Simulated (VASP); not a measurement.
These are r2SCAN meta-GGA, VASP's PBE PAW potentials (set 64) (plane waves; VASP) values and carry that method's errors.

VASP input:

File POSCAR:
```
Mn3Ge
1
    3.5888385909    -0.0000000000     0.0000000000
    0.0000000000     3.5888385909     0.0000000000
   -0.0000000000    -0.0000000000     3.5888385909
Mn Ge
3 1
Direct
  0.0000000000   0.5000000000   0.5000000000
  0.5000000000   0.0000000000   0.5000000000
  0.5000000000   0.5000000000   0.0000000000
  0.0000000000   0.0000000000   0.0000000000
```

**KPOINTS**
```
Regular mesh
0
G
 8 8 8
0 0 0
```

### INCAR
```
SYSTEM = Mn3Ge
PREC = Accurate
ENCUT = 400
EDIFF = 1E-6
NELM = 100
ALGO = Normal
LREAL = .FALSE.
LASPH = .TRUE.
ISMEAR = 1
SIGMA = 0.1
METAGGA = R2SCAN
LMIXTAU = .TRUE.
LMAXMIX = 4
ISPIN = 2
LORBIT = 10
LWAVE = .FALSE.
LCHARG = .FALSE.
IBRION = 2
ISIF = 3
NSW = 60
EDIFFG = -0.02
```

POTCAR, in this order: Mn_pv Ge_d (PBE.64 set). Program: vasp_std. The INCAR's line for the spin-polarised start is left out here.

Energy and stress use the plane-wave basis of the starting cell. The run is collinear and starts with all Mn moments parallel (ferromagnetic); antiferromagnetic and non-collinear orders weren't tried here, so this needn't be the magnetic ground state.

Question: Predict the energy per atom (σ→0), cell moment, volume per atom, band gap (on the k-mesh).

Answer: 
- energy per atom (σ→0) = -14622 meV/atom
- cell moment = 9.43 μB
- band gap (on the k-mesh) = none (metal, semimetal or under 0.01 eV)
- volume per atom = 13.51 Å³/atom

**OSZICAR**
```
...
DAV:   4    -0.584876182282E+02    0.87593E-03   -0.21678E-03  5618   0.355E-01    0.162E-01
DAV:   5    -0.584871918150E+02    0.42641E-03   -0.49844E-04  5634   0.159E-01    0.543E-02
DAV:   6    -0.584871585587E+02    0.33256E-04   -0.69506E-05  5454   0.849E-02    0.229E-02
DAV:   7    -0.584871383496E+02    0.20209E-04   -0.19956E-05  4696   0.397E-02    0.968E-03
DAV:   8    -0.584871342852E+02    0.40644E-05   -0.11958E-06  3244   0.104E-02    0.499E-03
DAV:   9    -0.584871406193E+02   -0.63341E-05   -0.30225E-07  2382   0.520E-03    0.171E-03
DAV:  10    -0.584871412308E+02   -0.61144E-06   -0.59070E-08  2380   0.241E-03
   4 F= -.58487141E+02 E0= -.58487112E+02  d E =-.353802E+00  mag=     9.4281
```

The structure comes from a computed database's Mn3Ge entry (Pm-3m); how it stands against other phases isn't given here. This run relaxes it. Symmetry was kept, so distortions that lower it aren't found. The start is the result of an earlier pass. VASP warned that the highest band is occupied, so more bands are needed.
